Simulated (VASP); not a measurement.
Computed with PBE GGA, VASP's PBE PAW potentials (set 64) (plane waves; VASP 6.6.1).

A VASP calculation is set up with these files.

File KPOINTS:
```
K-points
0
G
  5 5 2
```

INCAR:
```
ALGO = Normal
EDIFF = 1E-6
ENCUT = 400
GGA = PE
ISMEAR = 0
LASPH = .TRUE.
LCHARG = .TRUE.
LMAXMIX = 4
LREAL = .FALSE.
LWAVE = .FALSE.
NELM = 100
PREC = Accurate
SIGMA = 0.05
SYSTEM = Te3As2
```

POSCAR:
```
Te3As2
20.1942520
  0.3690838812  -0.1005727086  -0.0051428649
  0.3690838812   0.1005727086  -0.0051428649
 -0.0444390147   0.0000000000   0.5000000023
Te As
6 4
Direct
  0.0407136080   0.0407136080   0.2869705347
  0.9592863920   0.9592863920   0.7130294653
  0.7824455584   0.7824455584   0.3373625208
  0.2175544416   0.2175544416   0.6626374792
  0.3705756539   0.3705756539   0.0310770774
  0.6294243461   0.6294243461   0.9689229226
  0.6244187117   0.6244187117   0.4402835543
  0.3755812883   0.3755812883   0.5597164457
  0.2055305127   0.2055305127   0.1416951215
  0.7944694873   0.7944694873   0.8583048785
```

POTCAR, in this order: Te As (PBE.64 set). Program: vasp_std.

Output

OSZICAR:
```
       N       E                     dE             d eps       ncg     rms          rms(c)
DAV:   1     0.251954727807E+03    0.25195E+03   -0.18260E+04  1224   0.109E+03
DAV:   2    -0.139312117199E+02   -0.26589E+03   -0.26118E+03  1568   0.183E+02
DAV:   3    -0.370307942563E+02   -0.23100E+02   -0.22880E+02  1470   0.566E+01
DAV:   4    -0.377340915238E+02   -0.70330E+00   -0.70050E+00  1704   0.106E+01
DAV:   5    -0.377510470171E+02   -0.16955E-01   -0.16943E-01  1716   0.178E+00    0.135E+01
DAV:   6    -0.377003164529E+02    0.50731E-01   -0.10128E-01  1720   0.132E+00    0.856E+00
DAV:   7    -0.376916329016E+02    0.86836E-02   -0.14440E-01  1458   0.161E+00    0.882E-01
DAV:   8    -0.376902796333E+02    0.13533E-02   -0.14659E-02  1456   0.537E-01    0.323E-01
DAV:   9    -0.376903525142E+02   -0.72881E-04   -0.16178E-03  1630   0.148E-01    0.195E-01
DAV:  10    -0.376904698541E+02   -0.11734E-03   -0.24966E-04  1440   0.714E-02    0.812E-02
DAV:  11    -0.376904979587E+02   -0.28105E-04   -0.19720E-04  1582   0.597E-02    0.178E-02
DAV:  12    -0.376905034615E+02   -0.55028E-05   -0.36724E-05  1464   0.230E-02    0.227E-02
DAV:  13    -0.376905057676E+02   -0.23061E-05   -0.44856E-06  1342   0.896E-03    0.115E-02
DAV:  14    -0.376905053652E+02    0.40237E-06   -0.25895E-06  1088   0.751E-03
   1 F= -.37690505E+02 E0= -.37690505E+02  d E =-.385101E-13
```

File OUTCAR:
```
------------------------ aborting loop because EDIFF is reached ----------------------------------------
  FORCE on cell =-STRESS in cart. coord.  units (eV):
  Direction    XX          YY          ZZ          XY          YZ          ZX
  --------------------------------------------------------------------------------------
  Total       -0.0103395      0.1084353      0.0553686      0.0000000      0.0000000      0.0001315
  in kB       -0.0542574      0.5690247      0.2905519      0.0000000      0.0000000      0.0006899
  external PRESSURE =       0.2684397 kB  Pullay stress =       0.0000000 kB
  volume of cell :      305.32
      direct lattice vectors                 reciprocal lattice vectors
     7.453372907 -2.030990622 -0.103856309     0.067166905 -0.246185282  0.005969662
     7.453372907  2.030990622 -0.103856309     0.067166905  0.246185282  0.005969662
    -0.897412661  0.000000000 10.097126046     0.001381721  0.000000000  0.099160887
 POSITION                                       TOTAL-FORCE (eV/Angst)
 -----------------------------------------------------------------------------------
      0.34938      0.00000      2.88912         0.004254      0.000000      0.006008
     13.65996      0.00000      7.00029        -0.004254      0.000000     -0.006008
     11.36096      0.00000      3.24387        -0.000297      0.000000     -0.012952
      2.64837      0.00000      6.64555         0.000297      0.000000      0.012952
      5.49619      0.00000      0.23682        -0.004550      0.000000     -0.001839
      8.51315      0.00000      9.65260         0.004550      0.000000      0.001839
      8.91293      0.00000      4.31590         0.012642      0.000000     -0.005877
      5.09640      0.00000      5.57351        -0.012642      0.000000      0.005877
      2.93663      0.00000      1.38802         0.001307      0.000000     -0.005884
     11.07270      0.00000      8.50139        -0.001307      0.000000      0.005884
 -----------------------------------------------------------------------------------
    total drift:                               -0.000000      0.000000      0.000000
  FREE ENERGIE OF THE ION-ELECTRON SYSTEM (eV)
  ---------------------------------------------------
  free  energy   TOTEN  =       -37.6905053652 eV

  energy  without entropy=      -37.6905053652  energy(sigma->0) =      -37.69050537
```
(Selected blocks of OUTCAR.)

Without a dispersion term in the relaxation, distances and binding between the weakly bound layers, chains or molecules are unreliable, and so is what depends on them.

The structure comes from a computed database's Te3As2 entry (C2/m); how it stands against other phases isn't given here. It was relaxed first.
